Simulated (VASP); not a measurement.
Output of a VASP run:

**OUTCAR**
```
 ion  position               nearest neighbor table
   1  0.005  0.003  0.001-   8 2.51   8 2.52   5 2.57   8 2.60
   2  0.014  1.000  0.500-   7 2.47   6 2.53   7 2.54   7 2.59
   3  0.666  0.335  0.750-   5 2.48   5 2.53   7 2.54   5 2.58
   4  0.329  0.671  0.248-   8 2.49   6 2.53   6 2.55   6 2.57
   5  0.985  0.989  0.811-   3 2.48   3 2.53   1 2.57   3 2.58
   6  0.995  0.010  0.314-   4 2.53   2 2.53   4 2.55   4 2.57
   7  0.662  0.332  0.562-   2 2.47   2 2.54   3 2.54   2 2.59
   8  0.344  0.660  0.065-   4 2.49   1 2.51   1 2.52   1 2.60
  LATTYP: Found a hexagonal cell.
 ALAT       =     4.1387150000
 C/A-ratio  =     3.2737439036
 Subroutine PRICEL returns:
 Original cell was already a primitive cell.
 Subroutine GETGRP returns: Found  1 space group operations
The static configuration has the point symmetry C_1 .
The dynamic configuration has the point symmetry C_1 .
 Subroutine INISYM returns: Found  1 space group operations
 Subroutine IBZKPT returns following result:
 Found     40 irreducible k-points:

 Following reciprocal coordinates:
            Coordinates               Weight
  0.000000  0.000000  0.000000      1.000000
  0.166667  0.000000  0.000000      2.000000
  0.000000  0.166667  0.000000      2.000000
 -0.166667  0.166667  0.000000      2.000000
  0.333333  0.000000  0.000000      2.000000
  0.000000  0.333333  0.000000      2.000000
 -0.333333  0.333333  0.000000      2.000000
  0.500000  0.000000  0.000000      1.000000
  0.000000  0.500000  0.000000      1.000000
  0.500000  0.500000  0.000000      1.000000
  0.166667  0.166667  0.000000      2.000000
 -0.166667  0.333333  0.000000      2.000000
 -0.333333  0.166667  0.000000      2.000000
  0.333333  0.166667  0.000000      2.000000
 -0.166667  0.500000  0.000000      2.000000
  0.500000  0.333333  0.000000      2.000000
 -0.333333  0.500000  0.000000      2.000000
  0.166667  0.333333  0.000000      2.000000
  0.500000 -0.166667  0.000000      2.000000
  0.333333  0.333333  0.000000      2.000000
  0.000000  0.000000  0.500000      1.000000
  0.166667  0.000000  0.500000      2.000000
  0.000000  0.166667  0.500000      2.000000
 -0.166667  0.166667  0.500000      2.000000
  0.333333  0.000000  0.500000      2.000000
  0.000000  0.333333  0.500000      2.000000
 -0.333333  0.333333  0.500000      2.000000
  0.500000  0.000000  0.500000      1.000000
  0.000000  0.500000  0.500000      1.000000
  0.500000  0.500000  0.500000      1.000000
  0.166667  0.166667  0.500000      2.000000
 -0.166667  0.333333  0.500000      2.000000
 -0.333333  0.166667  0.500000      2.000000
  0.333333  0.166667  0.500000      2.000000
 -0.166667  0.500000  0.500000      2.000000
  0.500000  0.333333  0.500000      2.000000
 -0.333333  0.500000  0.500000      2.000000
  0.166667  0.333333  0.500000      2.000000
  0.500000 -0.166667  0.500000      2.000000
  0.333333  0.333333  0.500000      2.000000
   k-points           NKPTS =     40   k-points in BZ     NKDIM =     40   number of bands    NBANDS=     43
   number of dos      NEDOS =    301   number of ions     NIONS =      8
   total plane-waves  NPLWV =  46080
   dimension x,y,z NGX =    24 NGY =   24 NGZ =   80
   dimension x,y,z NGXF=    48 NGYF=   48 NGZF=  160
   ions per type =               4   4
   PREC   = accura    normal or accurate (medium, high low for compatibility)
   ISTART =      0    job   : 0-new  1-cont  2-samecut
   ICHARG =      2    charge: 1-file 2-atom 10-const
   ISPIN  =      1    spin polarized calculation?
   LNONCOLLINEAR =      F non collinear calculations
   LSORBIT =      F    spin-orbit coupling
   INIWAV =      1    electr: 0-lowe 1-rand  2-diag
   ENCUT  =  300.0 eV  22.05 Ry    4.70 a.u.   5.84  5.84 19.13*2*pi/ulx,y,z
   NELM   =    100;   NELMIN=  2; NELMDL= -5     # of ELM steps
   EDIFF  = 0.1E-05   stopping-criterion for ELM
   LREAL  =      F    real-space projection
...
```

**OSZICAR**
```
       N       E                     dE             d eps       ncg     rms          rms(c)
DAV:   1     0.380044488740E+03    0.38004E+03   -0.26720E+04  3504   0.998E+02
DAV:   2    -0.470731857058E+01   -0.38475E+03   -0.37837E+03  3914   0.300E+02
DAV:   3    -0.263683228015E+02   -0.21661E+02   -0.21567E+02  3993   0.702E+01
DAV:   4    -0.266519532668E+02   -0.28363E+00   -0.28324E+00  4037   0.797E+00
DAV:   5    -0.266570635174E+02   -0.51103E-02   -0.51091E-02  3994   0.103E+00    0.168E+01
DAV:   6    -0.245058966532E+02    0.21512E+01   -0.51512E+00  4116   0.163E+01    0.131E+01
DAV:   7    -0.245026537914E+02    0.32429E-02   -0.23398E+00  3825   0.620E+00    0.394E+00
DAV:   8    -0.244518039973E+02    0.50850E-01   -0.44461E-01  3731   0.440E+00    0.971E-01
DAV:   9    -0.244524284148E+02   -0.62442E-03   -0.51546E-02  3757   0.206E+00    0.341E-01
DAV:  10    -0.244519807027E+02    0.44771E-03   -0.39256E-03  4087   0.622E-01    0.148E-01
DAV:  11    -0.244522411236E+02   -0.26042E-03   -0.53918E-04  3706   0.106E-01    0.662E-02
DAV:  12    -0.244523772170E+02   -0.13609E-03   -0.16549E-04  3662   0.644E-02    0.282E-02
DAV:  13    -0.244523912462E+02   -0.14029E-04   -0.33443E-05  3956   0.441E-02    0.475E-03
DAV:  14    -0.244523936670E+02   -0.24209E-05   -0.42445E-06  3141   0.105E-02    0.426E-03
DAV:  15    -0.244523942427E+02   -0.57566E-06   -0.10248E-06  2580   0.578E-03
   1 F= -.24452394E+02 E0= -.24452566E+02  d E =0.515681E-03
```

### OUTCAR
```
------------------------ aborting loop because EDIFF is reached ----------------------------------------
  FORCE on cell =-STRESS in cart. coord.  units (eV):
  Direction    XX          YY          ZZ          XY          YZ          ZX
  --------------------------------------------------------------------------------------
  Total        2.4011834      3.5042765      2.9861958      0.6757170      0.3164472      0.2896055
  in kB       19.1409700     27.9342472     23.8043802      5.3864599      2.5225503      2.3085826
  external PRESSURE =      23.6265325 kB  Pullay stress =       0.0000000 kB
  volume of cell :      200.99
      direct lattice vectors                 reciprocal lattice vectors
     4.138715000  0.000000000  0.000000000     0.241620890  0.139499893  0.000000000
    -2.069358000  3.584233000  0.000000000     0.000000000  0.278999719  0.000000000
     0.000000000  0.000000000 13.549093000     0.000000000  0.000000000  0.073805678
  FREE ENERGIE OF THE ION-ELECTRON SYSTEM (eV)
  ---------------------------------------------------
  free  energy   TOTEN  =       -24.4523942427 eV

  energy  without entropy=      -24.4529099241  energy(sigma->0) =      -24.45256614
```
(Selected blocks of OUTCAR.)

**POSCAR**
```
CdS
1
    4.1387150000     0.0000000000     0.0000000000
   -2.0693580000     3.5842330000     0.0000000000
    0.0000000000     0.0000000000    13.5490930000
Cd S
4 4
Direct
  0.0046640000   0.0033040000   0.0006340000
  0.0139760000  -0.0004290000   0.5004750000
  0.6658900000   0.3352600000   0.7501320000
  0.3292440000   0.6712580000   0.2480700000
 -0.0148380000  -0.0114340000   0.8111710000
 -0.0046980000   0.0101730000   0.3137740000
  0.6616570000   0.3315950000   0.5623740000
  0.3441050000   0.6602740000   0.0646290000
```

Task: Reconstruct the remaining input files.

Result: This is not unique; one that fits is the input of the run itself, PBE GGA, plane waves, VASP's PBE PAW potentials (set 64).

File KPOINTS:
```
Automatic mesh
0
Gamma
6 6 2
0 0 0
```

**INCAR**
```
# general
SYSTEM   =  CdS
PREC     =  Accurate
ENCUT    =  300
LREAL    =  F   # projection in real space or not
LASPH    =  T   # aspherical one-centre terms

# electronic loop
EDIFF    =  1E-6   # SCF stop (eV)
NELM     =  100   # most electronic steps
ALGO     =  Normal
LMAXMIX  =  4

# smearing
ISMEAR   =  1
SIGMA    =  0.1   # width (eV)

# functional
GGA      =  PE

# ions
ISIF     =  2   # forces and stress, cell fixed

# output
LWAVE    =  F
LCHARG   =  F
```

POTCAR, in this order: Cd S (PBE.64 set). Program: vasp_std.

At this cut-off the stress carries a Pulay error, which pulls relaxed volumes low.

The structure was generated: CdS was put into an ordered model structure, which need not be its known phase. The cell was not relaxed at this level, atoms are displaced from their ideal sites.
